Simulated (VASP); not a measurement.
All values below come from SCAN meta-GGA, VASP's PBE PAW potentials (set 64) (plane waves; VASP 6.6.1).

Input for VASP

### INCAR
```
! general
SYSTEM   =  Te
PREC     =  Accurate
ENCUT    =  520
LREAL    =  .FALSE.   ! projection in real space or not
LASPH    =  .TRUE.   ! aspherical one-centre terms

! electronic loop
EDIFF    =  1E-6   ! SCF stop (eV)
NELM     =  100   ! most electronic steps
ALGO     =  Normal   ! blocked Davidson
LMAXMIX  =  4   ! l cut-off of mixed one-centre charges
LMIXTAU  =  .TRUE.

! smearing
ISMEAR   =  0
SIGMA    =  0.05   ! width (eV)

! functional
METAGGA  =  SCAN

! ions
IBRION   =  2
NSW      =  60
ISIF     =  3   ! ions, shape and volume
EDIFFG   =  -0.02

! output
LWAVE    =  .FALSE.
LCHARG   =  .FALSE.
```

KPOINTS:
```
K-points
0
gamma
5 5 4
0 0 0
```

File POSCAR:
```
Te
1
    2.2297072822    -3.8619659985    -0.0000000000
    2.2297072822     3.8619659985     0.0000000000
   -0.0000000000    -0.0000000000     5.9407948657
Te
3
Direct
  0.0000000000   0.2672507186   0.6666670000
  0.7327492814   0.7327492814   0.0000000000
  0.2672507186   0.0000000000   0.3333330000
```

POTCAR, in this order: Te (PBE.64 set). Program: vasp_std.

Output of the run:

OUTCAR:
```
 ion  position               nearest neighbor table
   1  0.000  0.267  0.667-   2 2.86   3 2.86   2 3.48   2 3.48   3 3.48   3 3.48
   2  0.733  0.733  0.000-   3 2.86   1 2.86   1 3.48   3 3.48   3 3.48   1 3.48
   3  0.267  0.000  0.333-   2 2.86   1 2.86   2 3.48   2 3.48   1 3.48   1 3.48
  LATTYP: Found a hexagonal cell.
 ALAT       =     4.4594143044
 C/A-ratio  =     1.3321917320
 Subroutine PRICEL returns:
 Original cell was already a primitive cell.
 Subroutine GETGRP returns: Found  6 space group operations
The static configuration has the point symmetry C_2 .
 The point group associated with its full space group is D_3 .
The dynamic configuration has the point symmetry C_2 .
 Subroutine INISYM returns: Found  6 space group operations
 Subroutine IBZKPT returns following result:
 Found     17 irreducible k-points:

 Following reciprocal coordinates:
            Coordinates               Weight
  0.000000  0.000000  0.000000      1.000000
  0.200000  0.000000  0.000000      6.000000
  0.400000  0.000000  0.000000      6.000000
  0.200000  0.200000  0.000000      6.000000
  0.400000  0.200000  0.000000      6.000000
  0.000000  0.000000  0.250000      2.000000
  0.200000  0.000000  0.250000      6.000000
  0.000000  0.200000  0.250000      6.000000
  0.400000  0.000000  0.250000      6.000000
  0.000000  0.400000  0.250000      6.000000
  0.200000  0.200000  0.250000     12.000000
  0.400000  0.200000  0.250000     12.000000
  0.000000  0.000000  0.500000      1.000000
  0.200000  0.000000  0.500000      6.000000
  0.400000  0.000000  0.500000      6.000000
  0.200000  0.200000  0.500000      6.000000
  0.400000  0.200000  0.500000      6.000000
   k-points           NKPTS =     17   k-points in BZ     NKDIM =     17   number of bands    NBANDS=     13
   number of dos      NEDOS =    301   number of ions     NIONS =      3
   total plane-waves  NPLWV =  62208
   dimension x,y,z NGX =    36 NGY =   36 NGZ =   48
   dimension x,y,z NGXF=    72 NGYF=   72 NGZF=   96
   ions per type =               3
   PREC   = accura    normal or accurate (medium, high low for compatibility)
   ISTART =      0    job   : 0-new  1-cont  2-samecut
   ICHARG =      2    charge: 1-file 2-atom 10-const
   ISPIN  =      1    spin polarized calculation?
   LNONCOLLINEAR =      F non collinear calculations
   LSORBIT =      F    spin-orbit coupling
   INIWAV =      1    electr: 0-lowe 1-rand  2-diag
   ENCUT  =  520.0 eV  38.22 Ry    6.18 a.u.   8.29  8.29 11.05*2*pi/ulx,y,z
   NELM   =    100;   NELMIN=  2; NELMDL= -5     # of ELM steps
   EDIFF  = 0.1E-05   stopping-criterion for ELM
   LREAL  =      F    real-space projection
   NLSPLINE    = F    spline interpolate recip. space projectors
   LMAXMIX     =    4 max onsite mixed and CHGCAR
   VOSKOWN=      0    Vosko Wilk Nusair interpolation
   EDIFFG = -.2E-01   stopping-criterion for IOM
   NSW    =     60    number of steps for IOM
   NBLOCK =      1;   KBLOCK =     60    inner block; outer block
   IBRION =      2    ionic relax: 0-MD 1-quasi-New 2-CG
   NFREE  =      1    steps in history (QN), initial steepest desc. (CG)
   ISIF   =      3    stress and relaxation
   ISYM   =      2    0-nonsym 1-usesym 2-fastsym
   TEIN   =    0.0    initial temperature
   TEBEG  =    0.0;   TEEND  =   0.0 temperature during run
   SMASS  =  -3.00    Nose mass-parameter (am)
   PSTRESS=    0.0 pullay stress
   NELECT =      18.0000    total number of electrons
   EFERMI =   0.00;   METHOD = LEGACY
   ISMEAR =     0;   SIGMA  =   0.05  broadening in eV -4-tet -1-fermi 0-gaus
   IALGO  =     38    algorithm
   LDIAG  =      T    sub-space diagonalisation (order eigenvalues)
   IMIX   =      4    mixing-type and parameters
     AMIX     =   0.40;   BMIX     =  1.00
     AMIX_MAG =   1.60;   BMIX_MAG =  1.00
...
```

OSZICAR:
```
       N       E                     dE             d eps       ncg     rms          rms(c)
DAV:   1    -0.242916072681E+02   -0.24292E+02   -0.67128E+03   442   0.113E+03
DAV:   2    -0.108775328916E+03   -0.84484E+02   -0.80926E+02   590   0.158E+02
DAV:   3    -0.114577477896E+03   -0.58021E+01   -0.57625E+01   537   0.472E+01
DAV:   4    -0.114679641109E+03   -0.10216E+00   -0.10209E+00   502   0.763E+00
DAV:   5    -0.114681625284E+03   -0.19842E-02   -0.19842E-02   552   0.108E+00    0.131E+01
DAV:   6    -0.112015583389E+03    0.26660E+01   -0.37328E-01   442   0.668E+00    0.992E+00
DAV:   7    -0.110674021736E+03    0.13416E+01   -0.15911E+00   442   0.912E+00    0.721E+00
DAV:   8    -0.111716868579E+03   -0.10428E+01   -0.13658E+00   442   0.108E+01    0.131E+00
DAV:   9    -0.111627421762E+03    0.89447E-01   -0.16592E-01   442   0.491E+00    0.180E+00
DAV:  10    -0.111704407615E+03   -0.76986E-01   -0.49515E-02   452   0.294E+00    0.627E-01
DAV:  11    -0.111761025773E+03   -0.56618E-01   -0.10934E-01   442   0.456E+00    0.306E-01
DAV:  12    -0.111758814462E+03    0.22113E-02   -0.11913E-02   442   0.123E+00    0.261E-01
DAV:  13    -0.111759852840E+03   -0.10384E-02   -0.13745E-03   462   0.419E-01    0.971E-02
DAV:  14    -0.111758967373E+03    0.88547E-03   -0.13285E-03   442   0.531E-01    0.564E-02
DAV:  15    -0.111758643503E+03    0.32387E-03   -0.30538E-03   442   0.843E-01    0.922E-02
DAV:  16    -0.111758953058E+03   -0.30956E-03   -0.18939E-03   442   0.626E-01    0.407E-02
DAV:  17    -0.111758970654E+03   -0.17596E-04   -0.76168E-05   482   0.130E-01    0.293E-02
DAV:  18    -0.111759024070E+03   -0.53416E-04   -0.12275E-04   442   0.165E-01    0.403E-02
DAV:  19    -0.111759017599E+03    0.64714E-05   -0.14645E-05   442   0.547E-02    0.272E-02
DAV:  20    -0.111759023902E+03   -0.63036E-05   -0.33438E-06   442   0.250E-02    0.276E-02
DAV:  21    -0.111759025120E+03   -0.12179E-05   -0.34015E-06   447   0.226E-02    0.146E-02
DAV:  22    -0.111759025109E+03    0.11217E-07   -0.14743E-06   246   0.171E-02
   1 F= -.11175903E+03 E0= -.11175903E+03  d E =-.111759E+03
```

### OUTCAR
```
------------------------ aborting loop because EDIFF is reached ----------------------------------------
  FORCE on cell =-STRESS in cart. coord.  units (eV):
  Direction    XX          YY          ZZ          XY          YZ          ZX
  --------------------------------------------------------------------------------------
  Total        0.0330514      0.0330514      0.0126835      0.0000000      0.0000000     -0.0000000
  in kB        0.5175705      0.5175704      0.1986176      0.0000000      0.0000000     -0.0000000
  external PRESSURE =       0.4112528 kB  Pullay stress =       0.0000000 kB
  volume of cell :      102.31
      direct lattice vectors                 reciprocal lattice vectors
     2.229707282 -3.861965999  0.000000000     0.224244682 -0.129467737  0.000000000
     2.229707282  3.861965999  0.000000000     0.224244682  0.129467737  0.000000000
     0.000000000  0.000000000  5.940794866     0.000000000  0.000000000  0.168327643
 POSITION                                       TOTAL-FORCE (eV/Angst)
 -----------------------------------------------------------------------------------
      0.59589      1.03211      3.96053         0.009763      0.016909     -0.000000
      3.26763      0.00000      0.00000        -0.019525      0.000000     -0.000000
      0.59589     -1.03211      1.98026         0.009763     -0.016909      0.000000
 -----------------------------------------------------------------------------------
    total drift:                               -0.000248     -0.000403      0.000014
  FREE ENERGIE OF THE ION-ELECTRON SYSTEM (eV)
  ---------------------------------------------------
  free  energy   TOTEN  =      -111.7590251087 eV

  energy  without entropy=     -111.7590251087  energy(sigma->0) =     -111.75902511

 reached required accuracy - stopping structural energy minimisation
```
(Selected blocks of OUTCAR.)

**OUTCAR**
```
 val. band max:        5.6595784328   @ k =   0.4000   0.2000   0.5000

 cond. band min:       6.2904975455   @ k =   0.0000   0.0000   0.5000


 Fermi energy:         5.9035932408

 k-point     1 :       0.0000    0.0000    0.0000
  band No.  band energies     occupation
      1      -8.3186      2.00000
      2      -4.9057      2.00000
      3      -4.9057      2.00000
      4       2.6179      2.00000
      5       2.9590      2.00000
      6       2.9590      2.00000
      7       3.9641      2.00000
      8       3.9641      2.00000
      9       4.8097      2.00000
     10       6.8131      0.00000
     11       6.8131      0.00000
     12       7.4763      0.00000
     13      10.9750      0.00000

 k-point     2 :       0.2000    0.0000    0.0000
  band No.  band energies     occupation
      1      -8.0446      2.00000
      2      -5.0146      2.00000
      3      -4.8320      2.00000
      4       1.2858      2.00000
      5       2.0222      2.00000
      6       2.4278      2.00000
      7       4.4613      2.00000
      8       4.7472      2.00000
      9       4.8066      2.00000
     10       6.6810      0.00000
     11       6.8159      0.00000
     12       7.3938      0.00000
     13      10.1429      0.00000

 k-point     3 :       0.4000    0.0000    0.0000
  band No.  band energies     occupation
      1      -7.3985      2.00000
      2      -5.5121      2.00000
      3      -4.6927      2.00000
      4       0.7311      2.00000
      5       1.2855      2.00000
      6       1.9386      2.00000
      7       2.6862      2.00000
      8       4.6787      2.00000
      9       4.8622      2.00000
     10       6.6876      0.00000
     11       6.7984      0.00000
     12       9.0792      0.00000
     13       9.2313      0.00000

 k-point     4 :       0.2000    0.2000    0.0000
  band No.  band energies     occupation
      1      -7.5678      2.00000
      2      -5.2182      2.00000
      3      -4.8778      2.00000
...
```

Unless said otherwise, spin-orbit coupling is left out, though it shifts the bands of the heavy elements here. The band edges printed above are only those on the 5 × 5 × 4 mesh. It misses the H point, near which trigonal tellurium has its band edges, so the gap read from them is too wide.

The compound is Te in the trig structure. It was relaxed first. The start is the result of an earlier pass.
